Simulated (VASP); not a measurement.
# LaN (Pm-3m) in VASP: notebook

Runs on LaN. Level: PBE. Tasks: single point, relaxation of cell and atoms.

Program: VASP 6.6.1. These are calculated values, not measurements. Logs are shortened: lines on timing, memory, paths and dates and some standing lists are left out, and cuts for length are marked.

### Step 1. The structure

The structure is cubic, space group Pm-3m (No. 221). The conventional cell has a = 3.169 Å, b = 3.169 Å, c = 3.169 Å, α = 90.00°, β = 90.00°, γ = 90.00°. La (site symmetry m-3m) is surrounded by 8 N at 2.74 Å. N (site symmetry m-3m) is surrounded by 8 La at 2.74 Å.

The cell was built by a generator and needn't be a form met in nature.

### Step 2. Single point, PBE

The input, INCAR:

```
SYSTEM = LaN
ALGO = Normal ; EDIFF = 1E-7
ENCUT = 520 ; GGA = PE
ISIF = 2 ; ISMEAR = 0
LASPH = .TRUE. ; LCHARG = .FALSE.
LREAL = .FALSE. ; LWAVE = .FALSE.
NBANDS = 15 ; NELM = 100
PREC = Accurate ; SIGMA = 0.1
```

The input, KPOINTS:

```
k-points
0
G
  6 6 6
  0 0 0
```

The input, POSCAR:

```
LaN
1.0
    3.1690755669      0.0000000000      0.0000000000
    0.0000000000      3.1690755669      0.0000000000
    0.0000000000      0.0000000000      3.1690755669
La N
1 1
Direct
    0.0000000000      0.0000000000      0.0000000000
    0.5000000000      0.5000000000      0.5000000000
```

Potentials or basis: VASP PAW PBE potentials, release 64 (La, N).

Started as:

```bash
cat potpaw_PBE.64/La/POTCAR potpaw_PBE.64/N/POTCAR > POTCAR
mpirun -np 1 vasp_std > vasp.out
```

OUTCAR:

```text
SYSTEM = LaN
   EDIFF = 1E-7
   ENCUT = 520
   GGA = PE
   ISIF = 2
   ISMEAR = 0
   LASPH = .TRUE.
   LREAL = .FALSE.
   NELM = 100
   PREC = Accurate

 ion  position               nearest neighbor table
   1  0.000  0.000  0.000-
   2  0.500  0.500  0.500-

  LATTYP: Found a simple cubic cell.
 ALAT       =     3.1690755669

  Lattice vectors:

 A1 = (   3.1690755669,   0.0000000000,   0.0000000000)
 A2 = (   0.0000000000,   3.1690755669,   0.0000000000)
 A3 = (   0.0000000000,   0.0000000000,   3.1690755669)

Analysis of symmetry for initial positions (statically):
=====================================================================
 Subroutine PRICEL returns:
 Original cell was already a primitive cell.

 Routine SETGRP: Setting up the symmetry group for a
 simple cubic supercell.

 Subroutine GETGRP returns: Found 48 space group operations
 (whereof 48 operations were pure point group operations)
 out of a pool of 48 trial point group operations.

The static configuration has the point symmetry O_h .

Analysis of symmetry for dynamics (positions and initial velocities):
=====================================================================
 Subroutine PRICEL returns:
 Original cell was already a primitive cell.

 Routine SETGRP: Setting up the symmetry group for a
 simple cubic supercell.

 Subroutine GETGRP returns: Found 48 space group operations
 (whereof 48 operations were pure point group operations)
 out of a pool of 48 trial point group operations.

The dynamic configuration has the point symmetry O_h .

 Subroutine INISYM returns: Found 48 space group operations
 (whereof 48 operations are pure point group operations),
 and found     1 'primitive' translations

----------------------------------------------------------------------------------------

                                     Primitive cell

  volume of cell :      31.8272

  direct lattice vectors                    reciprocal lattice vectors
     3.169075567  0.000000000  0.000000000     0.315549434  0.000000000  0.000000000
     0.000000000  3.169075567  0.000000000     0.000000000  0.315549434  0.000000000
     0.000000000  0.000000000  3.169075567     0.000000000  0.000000000  0.315549434

  length of vectors
     3.169075567  3.169075567  3.169075567     0.315549434  0.315549434  0.315549434

  position of ions in fractional coordinates (direct lattice)
     0.000000000  0.000000000  0.000000000
     0.500000000  0.500000000  0.500000000

  ion indices of the primitive-cell ions
   primitive index   ion index
                 1           1
                 2           2

----------------------------------------------------------------------------------------

 KPOINTS: k-points

Automatic generation of k-mesh.
 Grid dimensions read from file:
 generate k-points for:    6    6    6

 Generating k-lattice:

  Cartesian coordinates                     Fractional coordinates (reciprocal lattice)
     0.052591572  0.000000000  0.000000000     0.166666667  0.000000000  0.000000000
     0.000000000  0.052591572  0.000000000     0.000000000  0.166666667  0.000000000
     0.000000000  0.000000000  0.052591572     0.000000000  0.000000000  0.166666667

  Length of vectors
     0.052591572  0.052591572  0.052591572

  Shift w.r.t. Gamma in fractional coordinates (k-lattice)
     0.000000000  0.000000000  0.000000000

 Subroutine IBZKPT returns following result:
 ===========================================

 Found     20 irreducible k-points:

 Following reciprocal coordinates:
            Coordinates               Weight
  0.000000  0.000000  0.000000      1.000000
  0.166667  0.000000  0.000000      6.000000
  0.333333  0.000000  0.000000      6.000000
  0.500000  0.000000  0.000000      3.000000
  0.166667  0.166667  0.000000     12.000000
  0.333333  0.166667  0.000000     24.000000
[... 12 lines left out ...]
  0.500000  0.500000  0.333333      6.000000
  0.500000  0.500000  0.500000      1.000000
   k-points           NKPTS =     20   k-points in BZ     NKDIM =     20   number of bands    NBANDS=     15
   number of dos      NEDOS =    301   number of ions     NIONS =      2
   total plane-waves  NPLWV =  13824
   dimension x,y,z NGX =    24 NGY =   24 NGZ =   24
   dimension x,y,z NGXF=    48 NGYF=   48 NGZF=   48
   ions per type =               1   1
   NGX,Y,Z   is equivalent  to a cutoff of  12.59, 12.59, 12.59 a.u.
   NGXF,Y,Z  is equivalent  to a cutoff of  25.18, 25.18, 25.18 a.u.
 SYSTEM =  LaN
   PREC   = accura    normal or accurate (medium, high low for compatibility)
   ISTART =      0    job   : 0-new  1-cont  2-samecut
   ICHARG =      2    charge: 1-file 2-atom 10-const
   ISPIN  =      1    spin polarized calculation?
   LNONCOLLINEAR =      F non collinear calculations
   LSORBIT =      F    spin-orbit coupling
   LASPH  =      T    aspherical Exc in radial PAW
   ENCUT  =  520.0 eV  38.22 Ry    6.18 a.u.   5.89  5.89  5.89*2*pi/ulx,y,z
   NELM   =    100;   NELMIN=  2; NELMDL= -5     # of ELM steps
   EDIFF  = 0.1E-06   stopping-criterion for ELM
   LREAL  =      F    real-space projection
   EDIFFG = 0.1E-05   stopping-criterion for IOM
   NSW    =      0    number of steps for IOM
   IBRION =     -1    ionic relax: 0-MD 1-quasi-New 2-CG
   NFREE  =      0    steps in history (QN), initial steepest desc. (CG)
   ISIF   =      2    stress and relaxation
   ISYM   =      2    0-nonsym 1-usesym 2-fastsym
   POTIM  = 0.5000    time-step for ionic-motion
   TEBEG  =    0.0;   TEEND  =   0.0 temperature during run
   PSTRESS=    0.0 pullay stress
   NELECT =      16.0000    total number of electrons
   NUPDOWN=      -1.0000    fix difference up-down
   EMIN   =  10.00;   EMAX   =-10.00  energy-range for DOS
   EFERMI =   0.00;   METHOD = LEGACY
   ISMEAR =     0;   SIGMA  =   0.10  broadening in eV -4-tet -1-fermi 0-gaus
   EFERMI_NEDOS =   21; number of points for ismear=-14 and -15
   IALGO  =     38    algorithm
   IMIX   =      4    mixing-type and parameters
     AMIX     =   0.40;   BMIX     =  1.00
     AMIX_MAG =   1.60;   BMIX_MAG =  1.00
  volume/ion in A,a.u.               =      15.91       107.39
  Fermi-wavevector in a.u.,A,eV,Ry     =   1.301714  2.459883 23.054518  1.694459
  Thomas-Fermi vector in A             =   2.432830
   LORBIT       =      0    0 simple, 1 ext, 2 COOP (PROOUT), +10 PAW based schemes
   GGA     = PE    functional components
   LHFCALC =     F    Hartree Fock is set to
   AEXX    =    0.0000 exact exchange contribution
   IVDW    =     0    specifies the selected vdW correction
   LEPSILON=     F    determine dielectric tensor
   LRPA    =     F    only Hartree local field effects (RPA)
 non-spin polarized calculation
 Gauss-broadening in eV      SIGMA  =   0.10
  energy-cutoff  :      520.00
  volume of cell :       31.83
 maximum number of plane-waves:       876
 NGX is ok and might be reduce to    24
   NGX = 11   NGY = 11   NGZ = 11

 number of electron      15.9999997 magnetization

 Free energy of the ion-electron system (eV)
  ---------------------------------------------------
  ext. energy  EPLUGINS =         0.00000000
  ---------------------------------------------------
  free energy    TOTEN  =       -14.67372684 eV

  energy without entropy =      -14.66981285  energy(sigma->0) =      -14.67176985

 E-fermi :   9.9751     XC(G=0): -11.5451

 val. band max:        9.9501723943   @ k =   0.1667   0.0000   0.0000
 cond. band min:      10.2201784173   @ k =   0.3333   0.0000   0.0000
 fundamental gap:      0.2700060230
 Fermi energy:         9.9750766292

 k-point     1 :       0.0000    0.0000    0.0000
  band No.  band energies     occupation
      1     -22.1857      2.00000
      2      -4.5246      2.00000
      3      -4.5246      2.00000
      4      -4.5246      2.00000
      5      -2.3419      2.00000
      6       9.4818      2.00000
      7       9.4818      2.00000
      8      10.2289      0.00033
      9      10.2289      0.00033
     10      10.2289      0.00033
     11      13.2532      0.00000
     12      13.2532      0.00000
     13      13.2532      0.00000
     14      13.8834      0.00000
     15      14.2423      0.00000

 k-point     2 :       0.1667    0.0000    0.0000
  band No.  band energies     occupation
      1     -22.0886      2.00000
      2      -5.6701      2.00000
      3      -4.4361      2.00000
      4      -4.4361      2.00000
      5      -1.6254      2.00000
      6       8.9280      2.00000
      7       9.6936      1.99993
      8       9.9502      1.27531
      9       9.9502      1.27531
     10      10.9841      0.00000
     11      13.1236      0.00000
     12      13.2857      0.00000
     13      13.2857      0.00000
     14      13.8292      0.00000
     15      14.1338      0.00000

 k-point     3 :       0.3333    0.0000    0.0000
  band No.  band energies     occupation
      1     -21.8836      2.00000
      2      -7.1936      2.00000
      3      -4.2513      2.00000
      4      -4.2513      2.00000
      5      -0.7877      2.00000
      6       7.4143      2.00000
      7       9.3452      2.00000
      8       9.3452      2.00000
      9      10.2202      0.00053
     10      12.6529      0.00000
     11      12.7612      0.00000
     12      13.3620      0.00000
     13      13.3620      0.00000
     14      13.7286      0.00000
     15      14.0452      0.00000
[... 271 lines left out ...]
 k-point    19 :       0.5000    0.5000    0.3333
  band No.  band energies     occupation
      1     -21.1263      2.00000
      2      -6.4343      2.00000
      3      -6.4343      2.00000
      4      -5.7586      2.00000
      5      -1.5655      2.00000
      6       6.4498      2.00000
      7       6.4498      2.00000
      8       6.5628      2.00000
      9      13.3596      0.00000
     10      13.3600      0.00000
     11      13.3600      0.00000
     12      13.8026      0.00000
     13      13.8514      0.00000
     14      13.8514      0.00000
     15      13.9265      0.00000

 k-point    20 :       0.5000    0.5000    0.5000
  band No.  band energies     occupation
      1     -21.0311      2.00000
      2      -6.2935      2.00000
      3      -6.2935      2.00000
      4      -6.2935      2.00000
      5      -1.3287      2.00000
      6       5.8033      2.00000
      7       5.8033      2.00000
      8       5.8033      2.00000
      9      13.3913      0.00000
     10      13.3913      0.00000
     11      13.3913      0.00000
     12      13.8127      0.00000
     13      13.8992      0.00000
     14      13.8992      0.00000
     15      13.8992      0.00000

------------------------ aborting loop because EDIFF is reached ----------------------------------------

  FORCE on cell =-STRESS in cart. coord.  units (eV):
  Direction    XX          YY          ZZ          XY          YZ          ZX
  --------------------------------------------------------------------------------------
  -------------------------------------------------------------------------------------
  Total        0.0004349      0.0004349      0.0004349      0.0000000     -0.0000000      0.0000000
  in kB        0.0218923      0.0218923      0.0218923      0.0000000     -0.0000000      0.0000000
  external PRESSURE =       0.0218923 kB  Pullay stress =       0.0000000 kB

 VOLUME and BASIS-vectors are now :
 -----------------------------------------------------------------------------
  energy-cutoff  :      520.00
  volume of cell :       31.83
      direct lattice vectors                 reciprocal lattice vectors
     3.169075567  0.000000000  0.000000000     0.315549434  0.000000000  0.000000000
     0.000000000  3.169075567  0.000000000     0.000000000  0.315549434  0.000000000
     0.000000000  0.000000000  3.169075567     0.000000000  0.000000000  0.315549434

 POSITION                                       TOTAL-FORCE (eV/Angst)
 -----------------------------------------------------------------------------------
      0.00000      0.00000      0.00000         0.000000      0.000000      0.000000
      1.58454      1.58454      1.58454         0.000000      0.000000      0.000000
 -----------------------------------------------------------------------------------
    total drift:                                0.000000      0.000000     -0.000000

  FREE ENERGIE OF THE ION-ELECTRON SYSTEM (eV)
  ---------------------------------------------------
  free  energy   TOTEN  =       -14.6737268444 eV

  energy  without entropy=      -14.6698128487  energy(sigma->0) =      -14.67176985
```

It took 9.7 s on 1 thread of Intel Xeon Platinum 8488C (Sapphire Rapids), shared host; peak memory 0.15 GiB.

What came out:

| Item | Value |
| --- | --- |
| Free energy | -14.6737 eV |
| Pressure | 0.0 GPa |
| Band gap on the k mesh | none (metal or under the smearing width) |

Levels at points of the mesh, in eV from the Fermi level:
```csv
k point,band 4,band 5,band 6,band 7,band 8,band 9,band 10,band 11,band 12,band 13
"(0.00, 0.00, 0.00)",-14.50,-12.32,-0.49,-0.49,0.25,0.25,0.25,3.28,3.28,3.28
"(0.50, 0.00, 0.00)",-14.13,-10.40,-3.25,-0.95,-0.95,0.61,2.50,3.02,3.42,3.42
"(0.50, 0.50, 0.00)",-13.84,-12.12,-0.94,-0.94,-0.12,1.71,2.95,3.31,3.31,3.78
"(0.50, 0.50, 0.50)",-16.27,-11.30,-4.17,-4.17,-4.17,3.42,3.42,3.42,3.84,3.92
```

The run has no spin-orbit coupling, so splittings on La are missing.

(Part 1 of 2 ends here.)
